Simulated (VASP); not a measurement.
# Sn2SeS (P4/mmm) in VASP: a series of runs

Sn2SeS is run at these levels: r2SCAN, PBE; tasks: single point.

All numbers are computed with VASP 6.6.1; they aren't measurements. Logs are shortened: lines on timing, memory, paths and dates and some standing lists are left out, and cuts for length are marked.

## Step 1: The cell of the first run

Symmetry: P4/mmm, No. 123, tetragonal system. The conventional cell has a = 4.174 Å, b = 4.174 Å, c = 5.930 Å, α = 90.00°, β = 90.00°, γ = 90.00°. Within 3.9 Å of S (site symmetry 4/mmm) lie 6 Sn at 2.95 to 2.97 Å. Sn (site symmetry 4/mmm) has 4 Se at 2.95 Å and 2 S at 2.97 Å within 3.9 Å. Sn (site symmetry 4/mmm) has 4 S at 2.95 Å and 2 Se at 2.97 Å within 3.9 Å. Se (site symmetry 4/mmm) has 6 Sn at 2.95 to 2.97 Å within 3.9 Å.

## Step 2: Single point, r2SCAN

Input file POSCAR:

```
Sn2SeS
1.0
    4.1743298384      0.0000000000      0.0000000000
    0.0000000000      4.1743298384      0.0000000000
    0.0000000000      0.0000000000      5.9301221255
S Sn Se
1 2 1
Direct
    0.0000000000      0.0000000000      0.0000000000
    0.0000000000      0.0000000000      0.5000000000
    0.5000000000      0.5000000000      0.0000000000
    0.5000000000      0.5000000000      0.5000000000
```

Input file INCAR.step1:

```
SYSTEM = Sn2SeS
PREC     = Accurate       ! precision mode
ENCUT    = 550            ! plane-wave cutoff, eV
ISMEAR   = -1             ! smearing method
SIGMA    = 0.02           ! smearing width, eV
LREAL    = .False.        ! projectors in reciprocal space
LASPH    = .True.         ! aspherical terms in the spheres
NELM     = 120            ! most SCF steps
NBANDS   = 28             ! bands
GGA      = PE             ! functional
ALGO     = Normal         ! electronic algorithm
EDIFF    = 1E-5           ! SCF threshold, eV
LWAVE    = .True.         ! write WAVECAR
LCHARG   = .False.        ! write CHGCAR
GGA_COMPAT= .False.
```

Input file INCAR.step2:

```
SYSTEM = Sn2SeS
PREC     = Accurate       ! precision mode
ENCUT    = 550            ! plane-wave cutoff, eV
EDIFF    = 1E-6           ! SCF threshold, eV
ISMEAR   = -1             ! smearing method
SIGMA    = 0.02           ! smearing width, eV
LREAL    = .False.        ! projectors in reciprocal space
LASPH    = .True.         ! aspherical terms in the spheres
NELM     = 120            ! most SCF steps
ALGO     = Normal         ! electronic algorithm
ISIF     = 2              ! what is computed and relaxed
LWAVE    = .False.        ! write WAVECAR
LCHARG   = .False.        ! write CHGCAR
METAGGA  = R2SCAN         ! meta-GGA
LMIXTAU  = .True.       
NBANDS   = 28             ! bands
ISTART   = 1            
GGA_COMPAT= .False.
```

Input file KPOINTS:

```
Automatic mesh
0
Gamma
  6 6 4
  0 0 0
```

Potentials or basis: VASP PAW PBE potentials, release 64 (S, Sn_d, Se).

Run with:

```
$ cat potpaw_PBE.64/S/POTCAR potpaw_PBE.64/Sn_d/POTCAR potpaw_PBE.64/Se/POTCAR > POTCAR
$ cp INCAR.step1 INCAR
$ mpirun -np 1 vasp_std > vasp.out
$ cp INCAR.step2 INCAR
$ mpirun -np 1 vasp_std > vasp.out
```

OUTCAR:

```text
SYSTEM = Sn2SeS
   PREC = Accurate
   ENCUT = 550
   EDIFF = 1E-6
   ISMEAR = -1
   LREAL = .False.
   LASPH = .True.
   NELM = 120
   ISIF = 2
   METAGGA = R2SCAN
   ISTART = 1

 ion  position               nearest neighbor table
   1  0.000  0.000  0.000-   3 2.95   3 2.95   3 2.95   3 2.95   2 2.97   2 2.97
   2  0.000  0.000  0.500-   4 2.95   4 2.95   4 2.95   4 2.95   1 2.97   1 2.97
   3  0.500  0.500  0.000-   1 2.95   1 2.95   1 2.95   1 2.95   4 2.97   4 2.97
   4  0.500  0.500  0.500-   2 2.95   2 2.95   2 2.95   2 2.95   3 2.97   3 2.97

  LATTYP: Found a simple tetragonal cell.
 ALAT       =     4.1743298384
 C/A-ratio  =     1.4206165672

  Lattice vectors:

 A1 = (   4.1743298384,   0.0000000000,   0.0000000000)
 A2 = (   0.0000000000,   4.1743298384,   0.0000000000)
 A3 = (   0.0000000000,   0.0000000000,   5.9301221255)

Analysis of symmetry for initial positions (statically):
=====================================================================
 Subroutine PRICEL returns:
 Original cell was already a primitive cell.

 Routine SETGRP: Setting up the symmetry group for a
 simple tetragonal supercell.

 Subroutine GETGRP returns: Found 16 space group operations
 (whereof 16 operations were pure point group operations)
 out of a pool of 16 trial point group operations.

The static configuration has the point symmetry D_4h.

Analysis of symmetry for dynamics (positions and initial velocities):
=====================================================================
 Subroutine PRICEL returns:
 Original cell was already a primitive cell.

 Routine SETGRP: Setting up the symmetry group for a
 simple tetragonal supercell.

 Subroutine GETGRP returns: Found 16 space group operations
 (whereof 16 operations were pure point group operations)
 out of a pool of 16 trial point group operations.

The dynamic configuration has the point symmetry D_4h.

 Subroutine INISYM returns: Found 16 space group operations
 (whereof 16 operations are pure point group operations),
 and found     1 'primitive' translations

----------------------------------------------------------------------------------------

                                     Primitive cell

  volume of cell :     103.3326

  direct lattice vectors                    reciprocal lattice vectors
     4.174329838  0.000000000  0.000000000     0.239559412  0.000000000  0.000000000
     0.000000000  4.174329838  0.000000000     0.000000000  0.239559412  0.000000000
     0.000000000  0.000000000  5.930122125     0.000000000  0.000000000  0.168630591

  length of vectors
     4.174329838  4.174329838  5.930122125     0.239559412  0.239559412  0.168630591

  position of ions in fractional coordinates (direct lattice)
     0.000000000  0.000000000  0.000000000
     0.000000000  0.000000000  0.500000000
     0.500000000  0.500000000  0.000000000
     0.500000000  0.500000000  0.500000000

  ion indices of the primitive-cell ions
   primitive index   ion index
                 1           1
                 2           2
                 3           3
                 4           4

----------------------------------------------------------------------------------------

 KPOINTS: Automatic mesh

Automatic generation of k-mesh.
 Grid dimensions read from file:
 generate k-points for:    6    6    4

 Generating k-lattice:

  Cartesian coordinates                     Fractional coordinates (reciprocal lattice)
     0.039926569  0.000000000  0.000000000     0.166666667  0.000000000  0.000000000
     0.000000000  0.039926569  0.000000000     0.000000000  0.166666667  0.000000000
     0.000000000  0.000000000  0.042157648     0.000000000  0.000000000  0.250000000

  Length of vectors
     0.039926569  0.039926569  0.042157648

  Shift w.r.t. Gamma in fractional coordinates (k-lattice)
     0.000000000  0.000000000  0.000000000

 Subroutine IBZKPT returns following result:
 ===========================================

 Found     30 irreducible k-points:

 Following reciprocal coordinates:
            Coordinates               Weight
  0.000000  0.000000  0.000000      1.000000
  0.166667  0.000000  0.000000      4.000000
  0.333333  0.000000  0.000000      4.000000
  0.500000  0.000000  0.000000      2.000000
  0.166667  0.166667  0.000000      4.000000
  0.333333  0.166667  0.000000      8.000000
[... 16 lines left out ...]
  0.333333  0.000000  0.500000      4.000000
  0.500000  0.000000  0.500000      2.000000
 [... further k-points ...]
   k-points           NKPTS =     30   k-points in BZ     NKDIM =     30   number of bands    NBANDS=     28
   number of dos      NEDOS =    301   number of ions     NIONS =      4
   total plane-waves  NPLWV =  49152
   dimension x,y,z NGX =    32 NGY =   32 NGZ =   48
   dimension x,y,z NGXF=    64 NGYF=   64 NGZF=   96
   ions per type =               1   2   1
   NGX,Y,Z   is equivalent  to a cutoff of  12.74, 12.74, 13.46 a.u.
   NGXF,Y,Z  is equivalent  to a cutoff of  25.49, 25.49, 26.91 a.u.
 SYSTEM =  Sn2SeS
   PREC   = accura    normal or accurate (medium, high low for compatibility)
   ISTART =      1    job   : 0-new  1-cont  2-samecut
   ICHARG =      0    charge: 1-file 2-atom 10-const
   ISPIN  =      1    spin polarized calculation?
   LNONCOLLINEAR =      F non collinear calculations
   LSORBIT =      F    spin-orbit coupling
   LASPH  =      T    aspherical Exc in radial PAW
   ENCUT  =  550.0 eV  40.42 Ry    6.36 a.u.   7.98  7.98 11.34*2*pi/ulx,y,z
   NELM   =    120;   NELMIN=  2; NELMDL=  0     # of ELM steps
   EDIFF  = 0.1E-05   stopping-criterion for ELM
   LREAL  =      F    real-space projection
   EDIFFG = 0.1E-04   stopping-criterion for IOM
   NSW    =      0    number of steps for IOM
   IBRION =     -1    ionic relax: 0-MD 1-quasi-New 2-CG
   NFREE  =      0    steps in history (QN), initial steepest desc. (CG)
   ISIF   =      2    stress and relaxation
   ISYM   =      2    0-nonsym 1-usesym 2-fastsym
   POTIM  = 0.5000    time-step for ionic-motion
   TEBEG  =    0.0;   TEEND  =   0.0 temperature during run
   PSTRESS=    0.0 pullay stress
   NELECT =      40.0000    total number of electrons
   NUPDOWN=      -1.0000    fix difference up-down
   EMIN   =  10.00;   EMAX   =-10.00  energy-range for DOS
   EFERMI =   0.00;   METHOD = LEGACY
   ISMEAR =    -1;   SIGMA  =   0.02  broadening in eV -4-tet -1-fermi 0-gaus
   EFERMI_NEDOS =   21; number of points for ismear=-14 and -15
   IALGO  =     38    algorithm
   IMIX   =      4    mixing-type and parameters
     AMIX     =   0.40;   BMIX     =  1.00
     AMIX_MAG =   1.60;   BMIX_MAG =  1.00
  volume/ion in A,a.u.               =      25.83       174.33
  Fermi-wavevector in a.u.,A,eV,Ry     =   1.193115  2.254661 19.368224  1.423524
  Thomas-Fermi vector in A             =   2.329137
   LORBIT       =      0    0 simple, 1 ext, 2 COOP (PROOUT), +10 PAW based schemes
   METAGGA = R2SCAN    functional components
   LHFCALC =     F    Hartree Fock is set to
   AEXX    =    0.0000 exact exchange contribution
   IVDW    =     0    specifies the selected vdW correction
   LEPSILON=     F    determine dielectric tensor
   LRPA    =     F    only Hartree local field effects (RPA)
 non-spin polarized calculation
  energy-cutoff  :      550.00
  volume of cell :      103.33
 maximum number of plane-waves:      3080
 NGX is ok and might be reduce to    32
   NGX = 15   NGY = 15   NGZ = 23

 number of electron      39.9999985 magnetization

 Free energy of the ion-electron system (eV)
  ---------------------------------------------------
  ext. energy  EPLUGINS =         0.00000000
  ---------------------------------------------------
  free energy    TOTEN  =       -73.35243988 eV

  energy without entropy =      -73.35243777  energy(sigma->0) =      -73.35243882

 E-fermi :   6.4584     XC(G=0): -10.3145

 val. band max:        6.2879640255   @ k =   0.5000   0.0000   0.5000
 cond. band min:       6.6288086547   @ k =   0.5000   0.0000   0.5000
 fundamental gap:      0.3408446292
 Fermi energy:         6.4583828434

 k-point     1 :       0.0000    0.0000    0.0000
  band No.  band energies     occupation
      1     -16.4119      2.00000
      2     -16.3804      2.00000
      3     -16.3736      2.00000
      4     -16.3736      2.00000
      5     -16.3668      2.00000
      6     -16.3619      2.00000
[... 20 lines left out ...]
     27      12.1706      0.00000
     28      12.2733      0.00000

 k-point     2 :       0.1667    0.0000    0.0000
  band No.  band energies     occupation
      1     -16.4077      2.00000
      2     -16.3771      2.00000
      3     -16.3740      2.00000
      4     -16.3726      2.00000
      5     -16.3689      2.00000
      6     -16.3613      2.00000
[... 20 lines left out ...]
     27      11.8542      0.00000
     28      12.3608      0.00000

 k-point     3 :       0.3333    0.0000    0.0000
  band No.  band energies     occupation
      1     -16.3997      2.00000
      2     -16.3747      2.00000
      3     -16.3729      2.00000
      4     -16.3706      2.00000
      5     -16.3697      2.00000
      6     -16.3615      2.00000
[... 20 lines left out ...]
     27      12.9184      0.00000
     28      13.0196      0.00000

 k-point     4 :       0.5000    0.0000    0.0000
  band No.  band energies     occupation
      1     -16.3959      2.00000
      2     -16.3749      2.00000
      3     -16.3749      2.00000
      4     -16.3696      2.00000
      5     -16.3652      2.00000
      6     -16.3625      2.00000
[... 578 lines left out ...]
     27      11.4024      0.00000
     28      11.5763      0.00000

 k-point    23 :       0.3333    0.0000    0.5000
  band No.  band energies     occupation
      1     -16.3940      2.00000
      2     -16.3754      2.00000
      3     -16.3747      2.00000
      4     -16.3743      2.00000
      5     -16.3697      2.00000
      6     -16.3606      2.00000
[... 20 lines left out ...]
     27      13.3377      0.00000
     28      13.3451      0.00000

 k-point    24 :       0.5000    0.0000    0.5000
  band No.  band energies     occupation
      1     -16.3929      2.00000
      2     -16.3775      2.00000
      3     -16.3767      2.00000
      4     -16.3760      2.00000
      5     -16.3663      2.00000
      6     -16.3592      2.00000
[... 20 lines left out ...]
     27      14.6778      0.00000
     28      14.8831      0.00000

 [... further k-points ...]
[... 5 lines left out ...]
  --------------------------------------------------------------------------------------
  -------------------------------------------------------------------------------------
  Total       -0.0117558     -0.0117558     -0.0163376      0.0000000      0.0000000      0.0000000
  in kB       -0.1822736     -0.1822736     -0.2533162      0.0000000      0.0000000      0.0000000
  external PRESSURE =      -0.2059545 kB  Pullay stress =       0.0000000 kB

 VOLUME and BASIS-vectors are now :
 -----------------------------------------------------------------------------
  energy-cutoff  :      550.00
  volume of cell :      103.33
      direct lattice vectors                 reciprocal lattice vectors
     4.174329838  0.000000000  0.000000000     0.239559412  0.000000000  0.000000000
     0.000000000  4.174329838  0.000000000     0.000000000  0.239559412  0.000000000
     0.000000000  0.000000000  5.930122125     0.000000000  0.000000000  0.168630591

 POSITION                                       TOTAL-FORCE (eV/Angst)
 -----------------------------------------------------------------------------------
      0.00000      0.00000      0.00000         0.000000      0.000000      0.000000
      0.00000      0.00000      2.96506         0.000000      0.000000      0.000000
      2.08716      2.08716      0.00000         0.000000      0.000000      0.000000
      2.08716      2.08716      2.96506         0.000000      0.000000      0.000000
 -----------------------------------------------------------------------------------
    total drift:                                0.000000     -0.000000     -0.000000

  FREE ENERGIE OF THE ION-ELECTRON SYSTEM (eV)
  ---------------------------------------------------
  free  energy   TOTEN  =       -73.3524398772 eV

  energy  without entropy=      -73.3524377681  energy(sigma->0) =      -73.35243882
```

Wall time 2 min (1 thread of Intel Xeon 6975P-C (Granite Rapids), shared host); peak memory 0.28 GiB.

What came out:

```
Free energy            : -73.3524 eV
Pressure               : 0.0 GPa
Band gap on the k mesh : 0.34 eV
```

Caveat: the PAW data sets were made with another functional, which shifts forces and pressure a little; spin-orbit coupling is left out, which moves the levels of the heavy elements.

[end of part 1 of 2]
